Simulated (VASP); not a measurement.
# Al2BiSb (I-42d) in VASP: single point with r2SCAN

Aim: the single point of Al2BiSb with r2SCAN.

Everything below comes from runs of VASP 6.6.1. Logs are shortened: lines on timing, memory, paths and dates and some standing lists are left out, and cuts for length are marked.

## 1. The cell of the first run

The structure is tetragonal, space group I-42d (No. 122). Conventional cell: a = 6.393 Å, b = 6.393 Å, c = 12.778 Å, α = 90.00°, β = 90.00°, γ = 90.00°. Within 3.6 Å of Sb (site symmetry -4) lie 4 Al at 2.73 Å. Within 3.6 Å of Al (site symmetry 2) lie 2 Sb at 2.73 Å and 2 Bi at 2.80 Å. Within 3.7 Å of Bi (site symmetry -4) lie 4 Al at 2.80 Å.

## 2. Single point, r2SCAN (32.65 Å³/atom)

Contents of POSCAR:

```
Al2BiSb
1.0
   -3.1967466017      3.1967466017      6.3890995738
    3.1967466017     -3.1967466017      6.3890995738
    3.1967466017      3.1967466017     -6.3890995738
Sb Al Bi
2 4 2
Direct
    0.0000000000      0.0000000000      0.0000000000
    0.2500000000      0.7500000000      0.5000000000
    0.6250000000      0.6341447832      0.5091447832
    0.8841447832      0.3750000000      0.0091447832
    0.1250000000      0.1158552168      0.4908552168
    0.3658552168      0.8750000000     -0.0091447832
    0.5000000000      0.5000000000      0.0000000000
    0.7500000000      0.2500000000      0.5000000000
```

Contents of INCAR.step1:

```
SYSTEM = Al2BiSb
PREC = Accurate
ENCUT = 520
ISMEAR = 0
SIGMA = 0.01
LREAL = .False.
LASPH = .True.
NELM = 100
NBANDS = 36
GGA = PE
ALGO = Normal
EDIFF = 1E-4
LWAVE = .True.
LCHARG = .False.
```

Contents of INCAR.step2:

```
SYSTEM = Al2BiSb
PREC = Accurate
ENCUT = 520
EDIFF = 1E-7
ISMEAR = 0
SIGMA = 0.01
LREAL = .False.
LASPH = .True.
NELM = 100
ALGO = Normal
ISIF = 2
LWAVE = .False.
LCHARG = .False.
METAGGA = R2SCAN
LMIXTAU = .True.
NBANDS = 36
ISTART = 1
```

Contents of KPOINTS:

```
regular mesh
0
Gamma
  6 6 6
  0 0 0
```

Potentials or basis: VASP PAW PBE potentials, release 64 (Sb, Al, Bi_d).

On the command line:

```
$ cat potpaw_PBE.64/Sb/POTCAR potpaw_PBE.64/Al/POTCAR potpaw_PBE.64/Bi_d/POTCAR > POTCAR
$ cp INCAR.step1 INCAR
$ mpirun -np 1 vasp_std > vasp.out
$ cp INCAR.step2 INCAR
$ mpirun -np 1 vasp_std > vasp.out
```

OUTCAR:

```text
SYSTEM = Al2BiSb
   PREC = Accurate
   ENCUT = 520
   EDIFF = 1E-7
   ISMEAR = 0
   LREAL = .False.
   LASPH = .True.
   NELM = 100
   ISIF = 2
   METAGGA = R2SCAN
   ISTART = 1

 ion  position               nearest neighbor table
   1  0.000  0.000  0.000-   3 2.73   4 2.73   5 2.73   6 2.73
   2  0.250  0.750  0.500-   3 2.73   4 2.73   5 2.73   6 2.73
   3  0.625  0.634  0.509-   1 2.73   2 2.73   8 2.80   7 2.80
   4  0.884  0.375  0.009-   1 2.73   2 2.73   7 2.80   8 2.80
   5  0.125  0.116  0.491-   1 2.73   2 2.73   7 2.80   8 2.80
   6  0.366  0.875  0.991-   1 2.73   2 2.73   8 2.80   7 2.80
   7  0.500  0.500  0.000-   3 2.80   4 2.80   6 2.80   5 2.80
   8  0.750  0.250  0.500-   4 2.80   3 2.80   5 2.80   6 2.80

  LATTYP: Found a body centered tetragonal cell.
 ALAT       =     6.3934932034
 C/A-ratio  =     1.9986255934

  Lattice vectors:

 A1 = (  -3.1967466017,   3.1967466017,   6.3890995738)
 A2 = (   3.1967466017,  -3.1967466017,   6.3890995738)
 A3 = (   3.1967466017,   3.1967466017,  -6.3890995738)

Analysis of symmetry for initial positions (statically):
=====================================================================
 Subroutine PRICEL returns:
 Original cell was already a primitive cell.

 Routine SETGRP: Setting up the symmetry group for a
 body centered tetragonal supercell.

 Subroutine GETGRP returns: Found  8 space group operations
 (whereof  4 operations were pure point group operations)
 out of a pool of 16 trial point group operations.

The static configuration has the point symmetry S_4 .
 The point group associated with its full space group is D_2d.

Analysis of symmetry for dynamics (positions and initial velocities):
=====================================================================
 Subroutine PRICEL returns:
 Original cell was already a primitive cell.

 Routine SETGRP: Setting up the symmetry group for a
 body centered tetragonal supercell.

 Subroutine GETGRP returns: Found  8 space group operations
 (whereof  4 operations were pure point group operations)
 out of a pool of 16 trial point group operations.

The dynamic configuration has the point symmetry S_4 .
 The point group associated with its full space group is D_2d.

 Subroutine INISYM returns: Found  8 space group operations
 (whereof  4 operations are pure point group operations),
 and found     1 'primitive' translations

----------------------------------------------------------------------------------------

                                     Primitive cell

  volume of cell :     261.1657

  direct lattice vectors                    reciprocal lattice vectors
    -3.196746602  3.196746602  6.389099574     0.000000000  0.156409019  0.078258289
     3.196746602 -3.196746602  6.389099574     0.156409019  0.000000000  0.078258289
     3.196746602  3.196746602 -6.389099574     0.156409019  0.156409019  0.000000000

  length of vectors
     7.826811039  7.826811039  7.826811039     0.174894657  0.174894657  0.221195756

  position of ions in fractional coordinates (direct lattice)
     0.000000000  0.000000000  0.000000000
     0.250000000  0.750000000  0.500000000
     0.625000000  0.634144783  0.509144783
     0.884144783  0.375000000  0.009144783
     0.125000000  0.115855217  0.490855217
     0.365855217  0.875000000  0.990855217
     0.500000000  0.500000000  0.000000000
     0.750000000  0.250000000  0.500000000

  ion indices of the primitive-cell ions
   primitive index   ion index
                 1           1
                 2           2
                 3           3
                 4           4
                 5           5
                 6           6
                 7           7
                 8           8

----------------------------------------------------------------------------------------

 KPOINTS: regular mesh

Automatic generation of k-mesh.
 Grid dimensions read from file:
 generate k-points for:    6    6    6

 Generating k-lattice:

  Cartesian coordinates                     Fractional coordinates (reciprocal lattice)
     0.000000000  0.026068170  0.013043048     0.166666667  0.000000000  0.000000000
     0.026068170  0.000000000  0.013043048     0.000000000  0.166666667  0.000000000
     0.026068170  0.026068170  0.000000000     0.000000000  0.000000000  0.166666667

  Length of vectors
     0.029149109  0.029149109  0.036865959

  Shift w.r.t. Gamma in fractional coordinates (k-lattice)
     0.000000000  0.000000000  0.000000000

 Subroutine IBZKPT returns following result:
 ===========================================

 Found     30 irreducible k-points:

 Following reciprocal coordinates:
            Coordinates               Weight
  0.000000  0.000000  0.000000      1.000000
  0.166667 -0.000000  0.000000      8.000000
  0.333333 -0.000000  0.000000      8.000000
  0.500000 -0.000000  0.000000      4.000000
  0.166667  0.166667  0.000000      8.000000
  0.333333  0.166667  0.000000     16.000000
[... 16 lines left out ...]
 -0.333333 -0.333333  0.166667      8.000000
 -0.166667 -0.333333  0.166667      8.000000
 [... further k-points ...]
   k-points           NKPTS =     30   k-points in BZ     NKDIM =     30   number of bands    NBANDS=     36
   number of dos      NEDOS =    301   number of ions     NIONS =      8
   total plane-waves  NPLWV = 216000
   dimension x,y,z NGX =    60 NGY =   60 NGZ =   60
   dimension x,y,z NGXF=   120 NGYF=  120 NGZF=  120
   ions per type =               2   4   2
   NGX,Y,Z   is equivalent  to a cutoff of  12.74, 12.74, 12.74 a.u.
   NGXF,Y,Z  is equivalent  to a cutoff of  25.49, 25.49, 25.49 a.u.
 SYSTEM =  Al2BiSb
   PREC   = accura    normal or accurate (medium, high low for compatibility)
   ISTART =      1    job   : 0-new  1-cont  2-samecut
   ICHARG =      0    charge: 1-file 2-atom 10-const
   ISPIN  =      1    spin polarized calculation?
   LNONCOLLINEAR =      F non collinear calculations
   LSORBIT =      F    spin-orbit coupling
   LASPH  =      T    aspherical Exc in radial PAW
   ENCUT  =  520.0 eV  38.22 Ry    6.18 a.u.  14.55 14.55 14.55*2*pi/ulx,y,z
   NELM   =    100;   NELMIN=  2; NELMDL=  0     # of ELM steps
   EDIFF  = 0.1E-06   stopping-criterion for ELM
   LREAL  =      F    real-space projection
   EDIFFG = 0.1E-05   stopping-criterion for IOM
   NSW    =      0    number of steps for IOM
   IBRION =     -1    ionic relax: 0-MD 1-quasi-New 2-CG
   NFREE  =      0    steps in history (QN), initial steepest desc. (CG)
   ISIF   =      2    stress and relaxation
   ISYM   =      2    0-nonsym 1-usesym 2-fastsym
   POTIM  = 0.5000    time-step for ionic-motion
   TEBEG  =    0.0;   TEEND  =   0.0 temperature during run
   PSTRESS=    0.0 pullay stress
   NELECT =      52.0000    total number of electrons
   NUPDOWN=      -1.0000    fix difference up-down
   EMIN   =  10.00;   EMAX   =-10.00  energy-range for DOS
   EFERMI =   0.00;   METHOD = LEGACY
   ISMEAR =     0;   SIGMA  =   0.01  broadening in eV -4-tet -1-fermi 0-gaus
   EFERMI_NEDOS =   21; number of points for ismear=-14 and -15
   IALGO  =     38    algorithm
   IMIX   =      4    mixing-type and parameters
     AMIX     =   0.40;   BMIX     =  1.00
     AMIX_MAG =   1.60;   BMIX_MAG =  1.00
  volume/ion in A,a.u.               =      32.65       220.30
  Fermi-wavevector in a.u.,A,eV,Ry     =   0.955955  1.806492 12.433672  0.913849
  Thomas-Fermi vector in A             =   2.084839
   LORBIT       =      0    0 simple, 1 ext, 2 COOP (PROOUT), +10 PAW based schemes
   METAGGA = R2SCAN    functional components
   LHFCALC =     F    Hartree Fock is set to
   AEXX    =    0.0000 exact exchange contribution
   IVDW    =     0    specifies the selected vdW correction
   LEPSILON=     F    determine dielectric tensor
   LRPA    =     F    only Hartree local field effects (RPA)
 non-spin polarized calculation
 Gauss-broadening in eV      SIGMA  =   0.01
  energy-cutoff  :      520.00
  volume of cell :      261.17
 maximum number of plane-waves:      7063
 NGX is ok and might be reduce to    60
   NGX = 29   NGY = 29   NGZ = 29

 number of electron      51.9999995 magnetization

 Free energy of the ion-electron system (eV)
  ---------------------------------------------------
  ext. energy  EPLUGINS =         0.00000000
  ---------------------------------------------------
  free energy    TOTEN  =      -196.25006764 eV

  energy without entropy =     -196.25006764  energy(sigma->0) =     -196.25006764

 E-fermi :   4.0430     XC(G=0):  -8.8583

 val. band max:        3.9389698378   @ k =   0.0000   0.0000   0.0000
 cond. band min:       4.5254540382   @ k =   0.0000   0.0000   0.0000
 fundamental gap:      0.5864842004
 Fermi energy:         4.0430311796

 k-point     1 :       0.0000    0.0000    0.0000
  band No.  band energies     occupation
      1     -18.6251      2.00000
      2     -18.6248      2.00000
      3     -18.6248      2.00000
      4     -18.6209      2.00000
      5     -18.6153      2.00000
      6     -18.6153      2.00000
[... 28 lines left out ...]
     35       8.3379      0.00000
     36       8.3531      0.00000

 k-point     2 :       0.1667   -0.0000    0.0000
  band No.  band energies     occupation
      1     -18.6254      2.00000
      2     -18.6245      2.00000
      3     -18.6243      2.00000
      4     -18.6211      2.00000
      5     -18.6160      2.00000
      6     -18.6151      2.00000
[... 28 lines left out ...]
     35       7.8500      0.00000
     36       8.4048      0.00000

 k-point     3 :       0.3333   -0.0000    0.0000
  band No.  band energies     occupation
      1     -18.6258      2.00000
      2     -18.6244      2.00000
      3     -18.6232      2.00000
      4     -18.6211      2.00000
      5     -18.6177      2.00000
      6     -18.6146      2.00000
[... 28 lines left out ...]
     35       8.3887      0.00000
     36       8.6246      0.00000

 k-point     4 :       0.5000   -0.0000    0.0000
  band No.  band energies     occupation
      1     -18.6259      2.00000
      2     -18.6244      2.00000
      3     -18.6225      2.00000
      4     -18.6204      2.00000
      5     -18.6192      2.00000
      6     -18.6143      2.00000
[... 28 lines left out ...]
     35       8.5638      0.00000
     36       8.5716      0.00000

 k-point     5 :       0.1667    0.1667    0.0000
  band No.  band energies     occupation
      1     -18.6251      2.00000
      2     -18.6249      2.00000
      3     -18.6242      2.00000
      4     -18.6213      2.00000
      5     -18.6156      2.00000
      6     -18.6155      2.00000
[... 655 lines left out ...]
 k-point    22 :      -0.1667    0.5000    0.1667
  band No.  band energies     occupation
      1     -18.6261      2.00000
      2     -18.6244      2.00000
      3     -18.6235      2.00000
      4     -18.6217      2.00000
      5     -18.6169      2.00000
      6     -18.6141      2.00000
[... 28 lines left out ...]
     35       8.1433      0.00000
     36       8.3673      0.00000

 k-point    23 :      -0.3333   -0.3333    0.1667
  band No.  band energies     occupation
      1     -18.6257      2.00000
      2     -18.6255      2.00000
      3     -18.6239      2.00000
      4     -18.6219      2.00000
      5     -18.6148      2.00000
      6     -18.6148      2.00000
[... 28 lines left out ...]
     35       8.2572      0.00000
     36       8.8586      0.00000

 k-point    24 :      -0.1667   -0.3333    0.1667
  band No.  band energies     occupation
      1     -18.6258      2.00000
      2     -18.6252      2.00000
      3     -18.6244      2.00000
      4     -18.6215      2.00000
      5     -18.6152      2.00000
      6     -18.6144      2.00000
[... 28 lines left out ...]
     35       7.7403      0.00000
     36       8.3630      0.00000

 [... further k-points ...]

------------------------ aborting loop because EDIFF is reached ----------------------------------------

  FORCE on cell =-STRESS in cart. coord.  units (eV):
  Direction    XX          YY          ZZ          XY          YZ          ZX
  --------------------------------------------------------------------------------------
  -------------------------------------------------------------------------------------
  Total       -4.2001567     -4.2001567     -4.1977725      0.0000000      0.0000000      0.0000000
  in kB      -25.7667715    -25.7667715    -25.7521449      0.0000000      0.0000000      0.0000000
  external PRESSURE =     -25.7618960 kB  Pullay stress =       0.0000000 kB

 VOLUME and BASIS-vectors are now :
 -----------------------------------------------------------------------------
  energy-cutoff  :      520.00
  volume of cell :      261.17
      direct lattice vectors                 reciprocal lattice vectors
    -3.196746602  3.196746602  6.389099574     0.000000000  0.156409019  0.078258289
     3.196746602 -3.196746602  6.389099574     0.156409019  0.000000000  0.078258289
     3.196746602  3.196746602 -6.389099574     0.156409019  0.156409019  0.000000000

 POSITION                                       TOTAL-FORCE (eV/Angst)
 -----------------------------------------------------------------------------------
      0.00000      0.00000      0.00000        -0.000000     -0.000000      0.000000
      3.19675     -0.00000      3.19455        -0.000000     -0.000000      0.000000
      1.65684      1.59837      4.79182        -0.013871      0.000000     -0.000000
     -1.59837      1.65684      7.98637        -0.000000     -0.013871     -0.000000
      1.53991      1.59837     -1.59727         0.013871     -0.000000      0.000000
      4.79512      1.53991      1.59727        -0.000000      0.013871      0.000000
      0.00000      0.00000      6.38910        -0.000000      0.000000     -0.000000
     -0.00000      3.19675      3.19455        -0.000000     -0.000000     -0.000000
 -----------------------------------------------------------------------------------
    total drift:                                0.000015      0.000015      0.000001

  FREE ENERGIE OF THE ION-ELECTRON SYSTEM (eV)
  ---------------------------------------------------
  free  energy   TOTEN  =      -196.2500676387 eV

  energy  without entropy=     -196.2500676387  energy(sigma->0) =     -196.25006764
```

It took 34 min on 1 thread of Intel Xeon 8259CL, shared host; peak memory 0.71 GiB.

What came out:

| Property | Result |
| --- | --- |
| Free energy | -196.2501 eV |
| Pressure | -2.6 GPa |
| Largest force | 0.014 eV/Å |
| Band gap on the k mesh | 0.59 eV |

Forces in eV/Å, atoms in the order of the input:
```
Sb   0.000  0.000  0.000
Sb   0.000  0.000  0.000
Al  -0.014  0.000  0.000
Al   0.000 -0.014  0.000
Al   0.014  0.000  0.000
Al   0.000  0.014  0.000
Bi   0.000  0.000  0.000
Bi   0.000  0.000  0.000
```

Levels at points of the mesh, in eV from the valence-band top:
| k point | band 23 | band 24 | band 25 | band 26 | band 27 | band 28 | band 29 | band 30 |
| --- | --- | --- | --- | --- | --- | --- | --- | --- |
| (0.00, 0.00, 0.00) | -2.10 | -0.01 | -0.01 | 0.00 | 0.59 | 1.43 | 1.69 | 3.20 |
| (0.50, 0.00, 0.00) | -1.84 | -1.71 | -1.16 | -0.87 | 2.73 | 2.86 | 2.91 | 3.00 |
| (0.50, 0.50, 0.00) | -0.90 | -0.90 | -0.80 | -0.80 | 1.04 | 1.04 | 2.52 | 2.52 |
| (0.50, 0.50, 0.50) | -1.34 | -1.34 | -1.30 | -1.30 | 1.41 | 1.41 | 1.69 | 1.69 |

Caveat: the PAW data sets were made with another functional, which shifts forces and pressure a little; spin-orbit coupling is left out, which moves the levels of the heavy elements. A k mesh can miss the band edges.
